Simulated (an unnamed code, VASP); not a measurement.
# BiRhS3 in two plane-wave programs, part 2 of 2

One calculation is typed for both programs; each brings its own data sets. How far apart do they land? The cell is generated by rule, not measured, and may not be a known phase. The cell is taken from a series of runs on this material, whose earlier steps may have relaxed, scaled, displaced or heated it; both programs get it as it stands.

VASP 6.6.1 and the unnamed code.

So far: Set-up; VASP: relaxation of cell and atoms, PBE.

The structure was built from a prototype and need not be the compound's stable phase.

### 3. The unnamed code: relaxation of cell and atoms, PBE

Level of this step: the unnamed code beside VASP: Kohn-Sham DFT, plane waves, PBE (unnamed code).

The unnamed code runs on its default PAW (the set named soft_2) files.

The same cell, functional, mesh and smearing now go to the unnamed code, which takes its cutoff from its data sets.

input.yaml

```yaml
crystal:
  lattice:
    - [5.2767, 0.0, 0.0]
    - [0.0, 5.2767, 0.0]
    - [0.0, 0.0, 5.2767]
  atoms:
    - { symbol: Bi, position: [0.0, 0.0, 0.0] }
    - { symbol: Rh, position: [0.5, 0.5, 0.5] }
    - { symbol: S, position: [0.5, 0.5, 0.0] }
    - { symbol: S, position: [0.5, 0.0, 0.5] }
    - { symbol: S, position: [0.0, 0.5, 0.5] }
kpoints:
  mp_grid: { grid: [4, 4, 4] }
hamiltonian:
  xc: pbe
scf:
  occupations: { method: fermi_dirac, width: 0.02 }
relax:
  f_tol: 0.01
  max_steps: 80
  cell: {}
```

Launch:

```
dft run input.yaml --threads 4 --pin off --max-ram 9216MiB --backend cpu --events-out ev --progress --plain --runs-dir out
```

Numbers of over 12 decimals in the logs are rounded to 6 here.

The log of the run:

```text
Engine: dft, x86_64-unknown-linux-gnu
Pseudopotentials: kind: paw
Pseudopotential: Bi, paw, valence charge 15, recommended cutoff 420 eV (normal), Bi.paw
Pseudopotential: Rh, paw, valence charge 17, recommended cutoff 420 eV (normal), Rh.paw
Pseudopotential: S, paw, valence charge 6, recommended cutoff 420 eV (normal), S.paw
Functional definition: PBE
  parameter kappa = 0.804
  parameter beta = 0.066725
  exchange = pbe_x(kappa = kappa, mu = beta*pi^2/3)
  correlation = pbe_c(beta = beta)
Crystal: 5 atoms, lattice volume = 146.922 Å³
Basis set: ecut = 420 eV, 2897 PW (Γ), exchange–correlation on 72×72×72 points (8 copies of the dense FFT grid, shifted against one another)
Bands: 30, of which v1, the nominal top of the filled ones, is band 25 counted from 1 (24 counted from 0)
Symmetry: 48 space group operations
Space group: Pm-3m (ITA 221), of the structure as read, at distance tolerance 5.3e-5 Å
k-points: 10 of 64
Non-local potential: Bi, projectors of the file, l = 0: 2, l = 1: 2, l = 2: 2, l = 3: 2
Non-local potential: Rh, projectors of the file, l = 0: 3, l = 1: 2, l = 2: 2, l = 3: 1
Non-local potential: S, projectors of the file, l = 0: 2, l = 1: 2, l = 2: 2
PAW form: soft (Blöchl's): semilocal exchange-correlation on the pseudo side does not see the compensation charge
PAW one-centre angular grid: Bi, 590 points (default); XC on 64 Gauss nodes
PAW one-centre angular grid: Rh, 590 points (default); XC on 64 Gauss nodes
PAW one-centre angular grid: S, 110 points (default); XC on 64 Gauss nodes
Initial density: superposition of atomic densities (neutral atoms: chi_scale 0, normalization atom), corrected by the library's trained network
Initial wavefunctions: pseudopotential atomic-orbital guess
Functional: x = pbe(κ = 0.804, μ = 0.219515), c = pbe(β = 0.066725)
SCF iter   1: F=—  HF=-21502.277552 eV  |F-HF|=—  |Δ(HF+E_count)|=         —  Δρ=7.33e-3  dr2=1.21e-1  ethr=1.77e-3  ⟨swp⟩=7.9  Hψ=1312  notcnv=0
preconditioner: auto → Kerker (q_TF=auto, 2.280 Å⁻¹)  [metal: Δε(μ)=0.023 eV  Ē_g=5.251 eV  σ=0.020 eV  W_gap=0.28  n_scr=26 (ndim 8)  ℏωp=17.3 eV  f_vac=0.003  D(μ)=9.12/eV (n_scr^D=80)]
SCF iter   2: F=—  HF=-21502.270621 eV  |F-HF|=—  |Δ(HF+E_count)|=   6.93e-3  Δρ=4.01e-3  dr2=4.25e-2  ethr=2.42e-4  ⟨swp⟩=1.1  Hψ=381  notcnv=0
SCF iter   3: F=—  HF=-21502.265189 eV  |F-HF|=—  |Δ(HF+E_count)|=   5.43e-3  Δρ=6.03e-4  dr2=1.81e-3  ethr=8.49e-5  ⟨swp⟩=2.0  Hψ=330  notcnv=0  defer=1
SCF iter   4: F=—  HF=-21502.265169 eV  |F-HF|=—  |Δ(HF+E_count)|=   2.00e-5  Δρ=1.74e-4  dr2=1.03e-4  ethr=3.62e-6  ⟨swp⟩=2.4  Hψ=416  notcnv=0  defer=1
SCF iter   5: F=—  HF=-21502.265174 eV  |F-HF|=—  |Δ(HF+E_count)|=   4.71e-6  Δρ=6.74e-5  dr2=1.98e-5  ethr=2.07e-7  ⟨swp⟩=1.2  Hψ=299  notcnv=0  defer=1
SCF iter   6: F=—  HF=-21502.265412 eV  |F-HF|=—  |Δ(HF+E_count)|=   2.39e-4  Δρ=1.17e-5  dr2=4.27e-7  ethr=3.97e-8  ⟨swp⟩=1.6  Hψ=303  notcnv=0  defer=1
SCF iter   7: F=-21502.265412 eV  HF=-21502.265412 eV  |F-HF|=6.35e-9  |Δ(HF+E_count)|=   3.52e-8  Δρ=2.16e-6  dr2=5.98e-9  ethr=2.00e-10  ⟨swp⟩=5.0  Hψ=1188  notcnv=0
SCF 1 converged in 7 iterations: F = -21502.265412 eV  dr2 = 5.98e-9
  greatest PAW one-centre occupation: 1.000 electrons in one spin orbital (limit 2), on the Rh atom at site 1 (counted from 0), in its partial waves of l = 0
relax step   1: F+E_penalty+E_count = -21502.26541249 eV  Δ(F+E_penalty+E_count) = +0.000e0 eV  max|allowed force component| = 7.533e-28 eV/Å  Δτ_max = 0.0000 Å  P = -14.111 GPa  Ω = 146.922 Å³  (7 SCF iters, dr2 threshold 1.00e-7 eV, accepted)
[...]
relax step   4: F+E_penalty+E_count = -21505.05800601 eV  Δ(F+E_penalty+E_count) = -6.253e-2 eV  max|allowed force component| = 5.217e-29 eV/Å  Δτ_max = 0.0000 Å  P = +2.778 GPa  Ω = 99.342 Å³  energy of the carried Pulay correction = +6.185e-3 eV  (6 SCF iters, dr2 threshold 5.00e-7 eV, accepted)
[...]
relax step   5: F+E_penalty+E_count = -21505.08133029 eV  Δ(F+E_penalty+E_count) = -2.332e-2 eV  max|allowed force component| = 9.992e-30 eV/Å  Δτ_max = 0.0000 Å  P = -0.266 GPa  Ω = 102.492 Å³  energy of the carried Pulay correction = +5.702e-3 eV  (6 SCF iters, dr2 threshold 5.00e-7 eV, accepted)
[...]
relax step   6: F+E_penalty+E_count = -21505.08162254 eV  Δ(F+E_penalty+E_count) = -2.923e-4 eV  max|allowed force component| = 2.305e-29 eV/Å  Δτ_max = 0.0000 Å  P = -0.005 GPa  Ω = 102.199 Å³  energy of the carried Pulay correction = +5.746e-3 eV  (6 SCF iters, dr2 threshold 1.77e-7 eV, accepted)
[...]
relax step   7: F+E_penalty+E_count = -21505.07645960 eV  Δ(F+E_penalty+E_count) = +5.163e-3 eV  max|allowed force component| = 8.612e-30 eV/Å  Δτ_max = 0.0000 Å  P = -0.017 GPa  Ω = 102.199 Å³  stress off target by 1.69e-2 GPa  SCF on the basis re-selected at this cell (its energy is not comparable with the rows above)  (6 SCF iters)
basis re-selected at this cell: Δ(F+E_penalty+E_count) = +5.163e-3 eV, ΔP = -0.012 GPa vs the last step (what re-selecting the basis moved, of the pressure what is left beyond the Pulay correction that the steps carried, after the strain that the cell walked since its last selection, with what the two solves' SCF thresholds leave and, on support functions, any second-order correction that the steps lacked; it is no measure of the basis error at this ecutwfc). The dense FFT grid was sized anew with the basis: this SCF ran on 32×32×32 points, the steps before it on 36×36×36, so part of this shift can come from that change (see relax.cell in the input reference). [rest of the remark cut]
SCF converged after 6 iterations
Free energy (F): -21505.076460 eV
Harris-Foulkes:  -21505.076460 eV  (|F-HF|=7.28e-12)
Internal energy: -21505.068465 eV  (E = F + TS)
E sigma→0 (E₀):  -21505.072462 eV
Entropy (-TS):   -0.007994 eV (-1.599 meV/atom)
Fermi energy:    9.899863 eV
--- Per-component energies (eV) ---
  E_band       = -334.228955
  E_kinetic    = 1192.781769
  E_local      = -4468.007047  (includes V_loc(G=0)·N_el)
  E_nonlocal   = 1003.664812
  E_hartree    = 1596.816089
  E_xc         = -662.634155
  E_vxc        = -682.618310  (∫ρ·V_xc dr)
  E_paw        = -16051.582311  (= ΣΔE_a)
  E_vpaw       = -573.682870  (= ΣTr[D̂ρ^β])
  E_aug_tail   = 0.000441  (compensation charges beyond the density's cutoff)
  E_ewald      = -4116.108064
  E_smearing   = -0.007994  (= −TS)
  E_closure    = 0.000000  (closes the sum)
  Σ components = -21505.076460   (vs F -21505.076460, Δ=0.00e0)
--- Forces (eV/Å), atoms counted from 1 ---
  atom   1  Bi    -0.00000000     0.00000000    -0.00000000
  atom   2  Rh    -0.00000000    -0.00000000    -0.00000000
  atom   3  S     -0.00000000     0.00000000    -0.00000000
  atom   4  S     -0.00000000     0.00000000    -0.00000000
  atom   5  S      0.00000000    -0.00000000     0.00000000
  max |Σ_I F_I| component: 1.27e-29 eV/Å
--- Stress (GPa, compression-positive) ---
       -0.016923       0.000000       0.000000
        0.000000      -0.016923       0.000000
        0.000000       0.000000      -0.016923
  P = ⅓ Tr σ = -0.0169 GPa (-0.169 kbar)
--- Relaxed structure (6 steps of the walk, 6 accepted, 1 SCFs on fresh bases) ---
  F+E_penalty+E_count = -21505.07645960 eV   max|allowed force component| = 8.612e-30 eV/Å   (the final SCF, on the basis selected at the relaxed cell)
  cell:  # Å, volume = 102.1986 Å³
    - [4.675360, 0, 0]
    - [0, 4.675360, 0]
    - [0, 0, 4.675360]
  atoms:
    - { symbol: Bi, position: [0, 0, 0] }
    - { symbol: Rh, position: [0.5, 0.5, 0.5] }
    - { symbol: S, position: [0.5, 0.5, 0] }
    - { symbol: S, position: [0.5, 0, 0.5] }
    - { symbol: S, position: [0, 0.5, 0.5] }
```

It took 4 s on 4 threads of Intel Xeon Platinum 8488C (Sapphire Rapids), shared host; peak memory 0.54 GiB.

### 4. Side by side

Known differences besides the potentials themselves: the data sets hold 50 valence electrons in the unnamed code (on its default PAW (the set named soft_2) files) and 48 in VASP; the cutoff is 420 eV in the unnamed code and 600 eV in VASP; the unnamed code adds a Pulay correction to the stress that steers its cell, VASP none. Total energies have different zeros and are not compared.

Both answers:

```tsv
quantity	unnamed code	VASP	difference
volume (Å³)	102.20	102.05	+0.15 %
edge a after relaxation, in the typed setting (Å)	4.675	4.673	+0.05 %
```

### 5. Summary of results

| Quantity | Value |
| --- | --- |
| difference in volume (relaxation of cell and atoms, PBE) | 0.15 % |

In words: The difference in volume is 0.15 % (relaxation of cell and atoms, PBE), within the 1.2 % picked in this series as the mark of a large difference, as far as the stopping tolerances let one tell. The data sets hold unlike numbers of valence electrons (50 in the unnamed code and 48 in VASP), so part of the differences may come from the potentials. Such differences can come from data sets, numerical settings and the points named under the comparisons, not from the functional's error against experiment.

[Lines on the potential files, build, host, timing and source positions are cut from VASP's logs without a mark.]

[Logs are printed without paths, hosts, clocks, repeated set-up lines and the standing remarks that a program may print on its own settings, such as how far it seeks lower states.]

[Hosts, paths, dates, database ids (printed as entryN), source tags and the programs' standing remarks are cut or masked in the printed files.]

[VASP runs that did not converge can be left out without a line of their own.]
